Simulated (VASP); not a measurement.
# Mg₆GaB: restarted molecular dynamics, 2 variants

Mg₆GaB, Amm2 (no. 38), 8 atoms in the cell. PBE, molecular dynamics; PAW potentials Ga, Mg, B (PBE set).

| Restart from | Temperature at the end (K) | The same without a restart (K) | Potential energy at the end (eV/atom) | The same without a restart (eV/atom) | Electronic steps in the first step after the restart | Time (s) |
|---|---|---|---|---|---|---|
| CONTCAR with velocities, WAVECAR read | 461.0 | 461.0 | -2.10598 | -2.10598 | 4 | 211 |
| CONTCAR with velocities, no WAVECAR | 461.0 | 461.0 | -2.10598 | -2.10598 | 14 | 217 |

Limits: 60 fs of 8 atoms are too short for converged averages; the cell is only 4.0 Å across, so each atom moves in step with near copies of itself.

## Input of the first row

INCAR.step1:
```
SYSTEM = Mg6GaB
GGA      = PE             ! functional
PREC     = Normal         ! precision mode
ENCUT    = 320            ! plane-wave cutoff, eV
EDIFF    = 1E-6           ! SCF threshold, eV
NELMIN   = 4            
NELM     = 60             ! most SCF steps
ALGO     = Fast           ! electronic algorithm
LREAL    = Auto         
LASPH    = .True.         ! aspherical terms in the spheres
ISMEAR   = -1             ! smearing method
SIGMA    = 0.05           ! smearing width, eV
ISYM     = 0            
LWAVE    = .True.         ! write WAVECAR
LCHARG   = .False.        ! write CHGCAR
IBRION   = 0              ! ionic algorithm
NSW      = 30             ! ionic steps
POTIM    = 1.0            ! step
TEBEG    = 600          
ISIF     = 2              ! what is computed and relaxed
RANDOM_SEED= 314814 0 0   
MDALGO   = 4            
NHC_NCHAINS= 3            
NHC_PERIOD= 30           
KPAR     = 2             
```

INCAR.step2, as INCAR.step1 but for:
```
- LWAVE = .True.
+ LWAVE = .False.
```

KPOINTS:
```
k-points
0
Gamma
  3 2 2
```

POSCAR.step1:
```
Mg6GaB
1.0
    4.0448750000      0.0000000000      0.0000000000
    0.0000000000      4.0198530000      4.7910160000
    0.0000000000     -4.0198530000      4.7910160000
Ga Mg B
1 6 1
Direct
    0.5000000000      0.5635560000      0.5635560000
    0.5000000000      0.1306260000      0.1306260000
    0.5000000000      0.0501830000      0.6879180000
    0.5000000000      0.6879180000      0.0501830000
    0.0000000000      0.3575780000      0.3575780000
    0.0000000000      0.3850970000      0.8413190000
    0.0000000000      0.8413190000      0.3850970000
    0.0000000000      0.9837220000      0.9837220000
```

Commands (each step's output is kept before the next begins):
```
cat potpaw_PBE.64/Ga/POTCAR potpaw_PBE.64/Mg/POTCAR potpaw_PBE.64/B/POTCAR > POTCAR
cp INCAR.step1 INCAR
cp POSCAR.step1 POSCAR
mpirun -np 2 vasp_std > vasp.out
cp CONTCAR POSCAR
cp INCAR.step2 INCAR
mpirun -np 2 vasp_std > vasp.out
```

Changes of the last row against the first:
```
(step 1)
- LWAVE = True
+ LWAVE = False
```

VASP 6.6.1 took 211 s on 2 cores (Intel Xeon Platinum 8259CL @ 2.50GHz (Skylake/Cascade Lake)), a shared host.
